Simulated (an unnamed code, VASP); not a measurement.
## Two plane-wave programs on Be3Cl5

Contents of INCAR:

```
ALGO = Normal ; EDIFF = 1E-6
EDIFFG = -0.04 ; ENCUT = 600
GGA = PE ; IBRION = 2
ISIF = 3 ; ISMEAR = 0
LASPH = T ; LCHARG = F
LREAL = F ; LWAVE = F
NELM = 80 ; NSW = 90
PREC = Accurate ; SIGMA = 0.1
```

Contents of KPOINTS:

```
k-points
0
Gamma
  4 4 4
```

Contents of POSCAR:

```
Be3Cl5
1.0
    5.7845854800      0.0000000000      0.0000000000
    0.0000000000      5.7845854800      0.0000000000
    0.0000000000      0.0000000000      5.7845854800
Be Cl
3 5
Direct
    0.0000000000      0.5000000000      0.5000000000
    0.5000000000      0.0000000000      0.5000000000
    0.5000000000      0.5000000000      0.0000000000
    0.5000000000      0.0000000000      0.0000000000
    0.0000000000      0.5000000000      0.0000000000
    0.0000000000      0.0000000000      0.5000000000
    0.0000000000      0.0000000000      0.0000000000
    0.5000000000      0.5000000000      0.5000000000
```

Input for the unnamed code:

```yaml
crystal:
  lattice:
    - [5.78458548, 0.0, 0.0]
    - [0.0, 5.78458548, 0.0]
    - [0.0, 0.0, 5.78458548]
  atoms:
    - { symbol: Be, position: [0.0, 0.5, 0.5] }
    - { symbol: Be, position: [0.5, 0.0, 0.5] }
    - { symbol: Be, position: [0.5, 0.5, 0.0] }
    - { symbol: Cl, position: [0.5, 0.0, 0.0] }
    - { symbol: Cl, position: [0.0, 0.5, 0.0] }
    - { symbol: Cl, position: [0.0, 0.0, 0.5] }
    - { symbol: Cl, position: [0.0, 0.0, 0.0] }
    - { symbol: Cl, position: [0.5, 0.5, 0.5] }
basis:
  ecutwfc: 420
kpoints:
  mp_grid: { grid: [4, 4, 4] }
hamiltonian:
  xc: pbe
scf:
  occupations: { method: gaussian, width: 0.1 }
  lower_state_search: "off"
output:
  forces: true
  stress: true
  eigenvalues: true
relax:
  adjacent_minimum: "off"
  f_tol: 0.04
  max_steps: 70
  cell: { stress_tol: 0.4 }
```

Alike in both runs: task relaxation of cell and atoms; functional PBE; k mesh 4 × 4 × 4; occupations gaussian, width 0.1 eV; no spin polarisation.

```csv
,VASP,unnamed code
version,VASP 6.6.1,unnamed code
potentials or method,"VASP PAW PBE potentials, release 64 (Be, Cl)","scalar-relativistic, plane waves, PAW"
plane-wave cutoff (eV),600,420
valence electrons in the cell,41,41
```

```csv
,VASP,unnamed code,unnamed code less VASP
"gap on the k mesh at the Fermi level, each at its own relaxed structure (eV)",none,none,-
relaxed volume (Å³/atom),18.86,18.97,+0.117
relaxed cell length with the largest relative difference (Å),5.323,5.334,+0.0110
energy change over the relaxation (meV/atom),-122,-122,-0.1
```

A gap of «none» marks a metal or a gap that the smearing closes.

Caveats: the volume moved by over 15 %; an odd number of electrons without spin polarisation forces a metal; a magnetic or distorted state may lie lower.

Time and hardware:

|  | unnamed code | VASP |
| --- | --- | --- |
| wall time | 6.1 s | not given |
| run on | 1 thread | 1 core |
| processor | AMD EPYC 9R45 (Zen 5) | Intel Xeon Platinum 8259CL (Skylake/Cascade Lake) |
| launch command | `dft run input.yaml --threads 1 --pin off --max-ram 2048MiB --backend cpu --events-out ev --progress --plain --runs-dir out` | `mpirun -np 1 vasp_std > vasp.out` |

Each run was timed once on a shared host, so it is rough. The unnamed code's time covers its whole relaxation, of 5 steps. The unnamed code was a development build.
